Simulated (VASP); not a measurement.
All values below come from PBEsol GGA, VASP's PBE PAW potentials (set 64) (plane waves; VASP).

The input files of a VASP run:

### POSCAR
```
Pd
3.8691810
  0.0000000000   0.5000000457   0.5000000457
  0.5000000457   0.0000000000   0.5000000457
  0.5000000457   0.5000000457   0.0000000000
Pd
1
direct
  0.0000000000   0.0000000000   0.0000000000
```

INCAR:
```
! general
SYSTEM  = Pd
PREC    = Accurate
ENCUT   = 400
LREAL   = .FALSE.
LASPH   = .TRUE.
ICHARG  = 11

! electronic loop
EDIFF   = 1E-7
NELM    = 100
ALGO    = Normal
LMAXMIX = 4

! smearing
ISMEAR  = 0
SIGMA   = 0.05

! functional
GGA     = PS

! output
LWAVE   = .FALSE.
LCHARG  = .FALSE.
LORBIT  = 11
```

KPOINTS:
```
k-points along high-symmetry lines
15
Line-mode
Reciprocal
  0.000000   0.000000   0.000000 ! GAMMA
  0.500000   0.000000   0.500000 ! X

  0.500000   0.000000   0.500000 ! X
  0.625000   0.250000   0.625000 ! U

  0.375000   0.375000   0.750000 ! K
  0.000000   0.000000   0.000000 ! GAMMA

  0.000000   0.000000   0.000000 ! GAMMA
  0.500000   0.500000   0.500000 ! L

  0.500000   0.500000   0.500000 ! L
  0.500000   0.250000   0.750000 ! W

  0.500000   0.250000   0.750000 ! W
  0.500000   0.000000   0.500000 ! X
```

POTCAR, in this order: Pd (PBE.64 set). Program: vasp_std. Read from the step before: CHGCAR.

Output of the run:

**OUTCAR**
```
 ion  position               nearest neighbor table
   1  0.000  0.000  0.000-
  LATTYP: Found a face centered cubic cell.
 ALAT       =     3.8691813536
 Subroutine PRICEL returns:
 Original cell was already a primitive cell.
 Subroutine GETGRP returns: Found 48 space group operations
The static configuration has the point symmetry O_h .
The dynamic configuration has the point symmetry O_h .
 Subroutine INISYM returns: Found 48 space group operations
   k-points           NKPTS =     90   k-points in BZ     NKDIM =     90   number of bands    NBANDS=      9
   number of dos      NEDOS =    301   number of ions     NIONS =      1
   total plane-waves  NPLWV =   5832
   dimension x,y,z NGX =    18 NGY =   18 NGZ =   18
   dimension x,y,z NGXF=    36 NGYF=   36 NGZF=   36
   ions per type =               1
   PREC   = accura    normal or accurate (medium, high low for compatibility)
   ISTART =      0    job   : 0-new  1-cont  2-samecut
   ICHARG =     11    charge: 1-file 2-atom 10-const
   ISPIN  =      1    spin polarized calculation?
   LNONCOLLINEAR =      F non collinear calculations
   LSORBIT =      F    spin-orbit coupling
   INIWAV =      1    electr: 0-lowe 1-rand  2-diag
   ENCUT  =  400.0 eV  29.40 Ry    5.42 a.u.   4.46  4.46  4.46*2*pi/ulx,y,z
   NELM   =    100;   NELMIN=  2; NELMDL= -5     # of ELM steps
   EDIFF  = 0.1E-06   stopping-criterion for ELM
   LREAL  =      F    real-space projection
   NLSPLINE    = F    spline interpolate recip. space projectors
   LMAXMIX     =    4 max onsite mixed and CHGCAR
   VOSKOWN=      0    Vosko Wilk Nusair interpolation
   EDIFFG = 0.1E-05   stopping-criterion for IOM
   NSW    =      0    number of steps for IOM
   NBLOCK =      1;   KBLOCK =      1    inner block; outer block
   IBRION =     -1    ionic relax: 0-MD 1-quasi-New 2-CG
   NFREE  =      0    steps in history (QN), initial steepest desc. (CG)
   ISIF   =      2    stress and relaxation
   ISYM   =      2    0-nonsym 1-usesym 2-fastsym
   TEIN   =    0.0    initial temperature
   TEBEG  =    0.0;   TEEND  =   0.0 temperature during run
   SMASS  =  -3.00    Nose mass-parameter (am)
   PSTRESS=    0.0 pullay stress
   NELECT =      10.0000    total number of electrons
   EFERMI =   0.00;   METHOD = LEGACY
   ISMEAR =     0;   SIGMA  =   0.05  broadening in eV -4-tet -1-fermi 0-gaus
   IALGO  =     38    algorithm
   LDIAG  =      T    sub-space diagonalisation (order eigenvalues)
   IMIX   =      4    mixing-type and parameters
     AMIX     =   0.40;   BMIX     =  1.00
     AMIX_MAG =   1.60;   BMIX_MAG =  1.00
     AMIN     =   0.10
   GGA     = PS    functional components
   VOSKOWN =     0    Vosko Wilk Nusair interpolation
   LHFCALC =     F    Hartree Fock is set to
   LHFONE  =     F    Hartree Fock one center treatment
   AEXX    =    0.0000 exact exchange contribution
   IVDW    =     0    specifies the selected vdW correction
   LEPSILON=     F    determine dielectric tensor
   LRPA    =     F    only Hartree local field effects (RPA)
  energy-cutoff  :      400.00
  volume of cell :       14.48
      direct lattice vectors                 reciprocal lattice vectors
     0.000000000  1.934590677  1.934590677    -0.258452605  0.258452605  0.258452605
     1.934590677  0.000000000  1.934590677     0.258452605 -0.258452605  0.258452605
     1.934590677  1.934590677  0.000000000     0.258452605  0.258452605 -0.258452605
 k-point     1 :   0.0000 0.0000 0.0000  plane waves:     259
 k-point     2 :   0.0357 0.0000 0.0357  plane waves:     267
 k-point     3 :   0.0714 0.0000 0.0714  plane waves:     267
 k-point     4 :   0.1071 0.0000 0.1071  plane waves:     267
 k-point     5 :   0.1429 0.0000 0.1429  plane waves:     267
 k-point     6 :   0.1786 0.0000 0.1786  plane waves:     270
 k-point     7 :   0.2143 0.0000 0.2143  plane waves:     274
 k-point     8 :   0.2500 0.0000 0.2500  plane waves:     258
 k-point     9 :   0.2857 0.0000 0.2857  plane waves:     258
 k-point    10 :   0.3214 0.0000 0.3214  plane waves:     266
 k-point    11 :   0.3571 0.0000 0.3571  plane waves:     266
...
```

File OSZICAR:
```
       N       E                     dE             d eps       ncg     rms          rms(c)
DAV:   1     0.317348663167E+02    0.31735E+02   -0.45363E+03  1652   0.824E+02
DAV:   2    -0.585632826872E+01   -0.37591E+02   -0.36314E+02  1741   0.174E+02
DAV:   3    -0.613154328332E+01   -0.27522E+00   -0.27424E+00  1910   0.173E+01
DAV:   4    -0.613287378468E+01   -0.13305E-02   -0.13304E-02  1988   0.107E+00
DAV:   5    -0.613288713483E+01   -0.13350E-04   -0.13350E-04  1982   0.868E-02
DAV:   6    -0.613288727847E+01   -0.14364E-06   -0.14400E-06  2133   0.704E-03
DAV:   7    -0.613288728158E+01   -0.31110E-08   -0.18064E-08  1864   0.541E-04
   1 F= -.61328873E+01 E0= -.61314913E+01  d E =-.279203E-02
```

**OUTCAR**
```
 val. band max:       10.1546867323   @ k =   0.5536   0.1071   0.5536

 cond. band min:      10.1800127676   @ k =   0.5000   0.0179   0.5179



 k-point     1 :       0.0000    0.0000    0.0000
  band No.  band energies     occupation
      1       2.5499      2.00000
      2       6.9973      2.00000
      3       6.9973      2.00000
      4       6.9973      2.00000
      5       8.6818      2.00000
      6       8.6818      2.00000
      7      27.0691      0.00000
      8      31.9456      0.00000
      9      31.9456      0.00000

 k-point     2 :       0.0357    0.0000    0.0357
  band No.  band energies     occupation
      1       2.6133      2.00000
      2       6.9613      2.00000
      3       7.0262      2.00000
      4       7.0262      2.00000
      5       8.6439      2.00000
      6       8.6955      2.00000
      7      27.1422      0.00000
      8      31.6840      0.00000
      9      31.9174      0.00000

 k-point     3 :       0.0714    0.0000    0.0714
  band No.  band energies     occupation
      1       2.8007      2.00000
      2       6.8565      2.00000
      3       7.1128      2.00000
      4       7.1128      2.00000
      5       8.5360      2.00000
      6       8.7370      2.00000
      7      27.3561      0.00000
      8      31.0938      0.00000
      9      31.8054      0.00000

 k-point     4 :       0.1071    0.0000    0.1071
  band No.  band energies     occupation
      1       3.1037      2.00000
      2       6.6916      2.00000
      3       7.2558      2.00000
      4       7.2558      2.00000
      5       8.3717      2.00000
      6       8.8045      2.00000
      7      27.6944      0.00000
      8      30.4386      0.00000
      9      31.5342      0.00000

 k-point     5 :       0.1429    0.0000    0.1429
  band No.  band energies     occupation
      1       3.5045      2.00000
      2       6.4796      2.00000
      3       7.4528      2.00000
      4       7.4528      2.00000
...
```

The density is held fixed in this step, so its total energy and stress have no physical meaning. Pd is a metal: the "val. band max" and "cond. band min" in the log are only the sampled levels next to the Fermi level, not the edges of a gap. That Fermi level and the occupations come from the k-points of the path, not from a regular mesh.

The structure comes from a measured Pd entry (Fm-3m) of the Crystallography Open Database, whose conditions weren't checked. It was relaxed first.
